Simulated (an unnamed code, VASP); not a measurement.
# Ga (ladder Ga chain) in two plane-wave programs, part 2 of 2

One calculation is typed for both programs; each brings its own data sets. How far apart do they land? The structure shown is the start of the unnamed-code relaxation below; VASP solves that cell, so the two are compared at the walk's first step.

VASP 6.6.1 and the unnamed code.

So far. Step 4 (Comparison): The forces differ by 18 meV/Å r.m.s., which is 1.2 % of the r.m.s. force of 1.590 eV/Å (both taken over all components). Step 7 (Differences): The forces differ by 18 meV/Å r.m.s., which is 1.1 % of the r.m.s. force of 1.590 eV/Å (both taken over all components). Moments aren't recorded for both runs of this pair, so they may hold unlike magnetic states.

**8. The unnamed code: relaxation, RPBE**

Level of this step: the unnamed code beside VASP: Kohn-Sham DFT, plane waves, RPBE (unnamed code).

The two programs are compared at the cell with which this relaxation starts, whose forces are those of its first step.

The structure compared here is the start of the unnamed-code relaxation; VASP solves that cell, so the two are compared at the walk's first step.

File input.yaml:

```yaml
crystal:
  lattice:
    - [9.0, 0.0, 0.0]
    - [0.0, 7.5, 0.0]
    - [0.0, 0.0, 2.38754]
  atoms:
    - { symbol: Ga, position: [0.386675556, 0.5, 0.0], spin: 0.5 }
    - { symbol: Ga, position: [0.613324444, 0.5, 0.5], spin: 0.5 }
magnetization:
  spin_polarized: true
kpoints:
  mp_grid: { grid: [1, 1, 34] }
scf:
  occupations: { method: fermi_dirac, width: 0.05 }
hamiltonian:
  xc: rpbe
relax:
  cell: { fix: [a, b, alpha, beta, gamma] }
  max_steps: 60
```

Command:

```sh
$ dft run input.yaml --threads 4 --pin off --max-ram 8192MiB --backend cpu --events-out ev --progress --plain --runs-dir out
```

Numbers of over 12 decimals in the logs are rounded to 6 here.

Output:

```text
[...]
Crystal: 2 atoms, lattice volume = 161.159 Å³
Basis set: ecut = 420 eV, 3097 PW (Γ), exchange–correlation on 128×108×32 points (8 copies of the dense FFT grid, shifted against one another)
Bands: 18, of which v1, the nominal top of the filled ones, is band 13 counted from 1 (12 counted from 0)
Symmetry: 8 space group operations
[...]
-0.000000       0.000000      -0.003796
  P = ⅓ Tr σ = -0.0614 GPa (-0.614 kbar)
--- Relaxed structure (6 steps of the walk, 6 accepted, 1 SCFs on fresh bases) ---
[...]
cell:  # Å, volume = 173.1111 Å³
    - [9.0, 0.0, 0.0]
    - [0.0, 7.5, 0.0]
    - [0.0, 0.0, 2.564609]
  atoms:
    - { symbol: Ga, position: [0.358729, 0.500000, 0.0] }
    - { symbol: Ga, position: [0.641271, 0.500000, 0.5] }
[key lines of the parts left out:]
SCF converged after 16 iterations
Magnetization: 0.0000 μB (13.0000 up, 13.0000 down)
Free energy (F): -7576.095126 eV
Fermi energy:    -1.075041 eV
```

Run time: 62 s. Hardware: 4 threads of AMD EPYC 7R43 (Zen 3), shared host.

**9. VASP: single point, RPBE, start cell**

The same cell, functional, mesh and smearing now go to VASP, with its own data sets.

File INCAR:

```
SYSTEM = Ga
PREC = Accurate
ENCUT = 400
EDIFF = 1E-06
NELM = 200
ISMEAR = -1
SIGMA = 0.05
LREAL = .FALSE.
ALGO = Normal
GGA = RP
NBANDS = 20
ISPIN = 2
MAGMOM = 0 0
LORBIT = 11
LWAVE = .FALSE.
LCHARG = .FALSE.
ISIF = 2
LASPH = .TRUE.
GGA_COMPAT = .FALSE.
KPAR = 2
```

File POSCAR:

```
Ga
1.0
    9.0000000000      0.0000000000      0.0000000000
    0.0000000000      7.5000000000      0.0000000000
    0.0000000000      0.0000000000      2.3875400000
Ga
2
Direct
    0.3866755556      0.5000000000      0.0000000000
    0.6133244444      0.5000000000      0.5000000000
```

File KPOINTS:

```
Automatic mesh
0
Gamma
1 1 34
0 0 0
```

PAW data sets: Ga_d (PBE family, release 64).

Command:

```sh
$ mpirun -np 2 vasp_std
```

Output:

```text
[banner, memory and clock lines left out]
running    2 mpi-ranks, on    1 nodes
[...]
|                                                                             |
|               ----> ADVICE to this user running VASP <----                  |
|                                                                             |
|     You enforced a specific xc type in the INCAR file but a different       |
|     [... a line on the potential file left out ...]
|     I HOPE YOU KNOW WHAT YOU ARE DOING!                                     |
|                                                                             |

 LDA part: xc-table for (Slater+PW92), standard interpolation
 POSCAR, INCAR and KPOINTS ok, starting setup
[...]
entering main loop
       N       E                     dE             d eps       ncg     rms          rms(c)
DAV:   1     0.127474505025E+03    0.12747E+03   -0.11582E+04  1548   0.119E+03
DAV:   2     0.768305612341E+01   -0.11979E+03   -0.11677E+03  1592   0.273E+02
DAV:   3    -0.334189310132E+01   -0.11025E+02   -0.10969E+02  1664   0.894E+01
DAV:   4    -0.363614243091E+01   -0.29425E+00   -0.29405E+00  1676   0.155E+01
[...]
DAV:  16    -0.335634276207E+01   -0.10840E-05   -0.39598E-05  1164   0.228E-02    0.609E-04
DAV:  17    -0.335633862554E+01    0.41365E-05   -0.11390E-05  1200   0.119E-02    0.301E-04
DAV:  18    -0.335633883812E+01   -0.21258E-06   -0.23295E-06  1184   0.563E-03
   1 F= -.33563388E+01 E0= -.33526899E+01  d E =-.729789E-02  mag=     0.0000
```

From OUTCAR (step 9):

```text
  Total        5.6287986      0.0939212      3.8571855      0.0000000      0.0000000      0.0000000
  in kB       55.9592467      0.9337265     38.3465834      0.0000000      0.0000000      0.0000000
  external PRESSURE =      31.7465189 kB  Pullay stress =       0.0000000 kB

 POSITION                                       TOTAL-FORCE (eV/Angst)
 -----------------------------------------------------------------------------------
      3.48008      3.75000      0.00000        -2.943478      0.000000      0.000000
      5.51992      3.75000      1.19377         2.943478      0.000000      0.000000
 -----------------------------------------------------------------------------------
    total drift:                               -0.000000      0.000000     -0.000000

  FREE ENERGIE OF THE ION-ELECTRON SYSTEM (eV)
  ---------------------------------------------------
  free  energy   TOTEN  =        -3.3563388381 eV

  energy  without entropy=       -3.3490409476  energy(sigma->0) =       -3.35268989

 magnetization (x)
# of ion       s       p       d       tot
------------------------------------------
    1       -0.000  -0.000  -0.000  -0.000
    2       -0.000  -0.000  -0.000  -0.000
--------------------------------------------------
tot         -0.000  -0.000  -0.000  -0.000

[... 2 parts as in an earlier step ...]

[... 1 further part left out ...]
[key lines of the parts left out:]
E-fermi :  -1.9500
```

**10. Differences**

What differs besides the data sets and the points named for the pairs above, as far as they apply: the unnamed code makes its cores anew for this functional, VASP keeps those of its PBE data sets. Total energies have different zeros and are not compared.

Forces (eV/Å; atoms numbered as in POSCAR):

| atom | unnamed code x, y, z | VASP x, y, z |
| --- | --- | --- |
| Ga1 | -2.913, 0.000, 0.000 | -2.943, 0.000, 0.000 |
| Ga2 | 2.913, 0.000, 0.000 | 2.943, 0.000, 0.000 |

The forces differ by 17 meV/Å r.m.s., which is 1.0 % of the r.m.s. force of 1.699 eV/Å (both taken over all components). Moments aren't recorded for both runs of this pair, so they may hold unlike magnetic states.

**11. Results**

| Quantity | Value |
| --- | --- |
| r.m.s. force difference (single point, PBE, start cell, pair 1) | 1.2 % of the r.m.s. force |
| r.m.s. force difference (single point, PBE, start cell, pair 2) | 1.1 % of the r.m.s. force |
| r.m.s. force difference (single point, RPBE, start cell) | 1.0 % of the r.m.s. force |

The r.m.s. force difference is 1.2 % of the r.m.s. force (single point, PBE, start cell, pair 1), within the 3 % picked in this series as the mark of a large difference. Pairs 1 and 2 hold one cell, so they aren't independent. 6 further pairs of this series are not shown here. How closely two codes agree says nothing of how well the functional describes the real material.

[Lines on the potential files, build, host, timing and source positions are cut from VASP's logs without a mark.]

[Logs are printed without paths, hosts, clocks, repeated set-up lines and the standing remarks that a program may print on its own settings, such as how far it seeks lower states.]

[Hosts, paths, dates, database ids (printed as entryN), source tags and the programs' standing remarks are cut or masked in the printed files.]

[VASP runs that did not converge can be left out without a line of their own.]
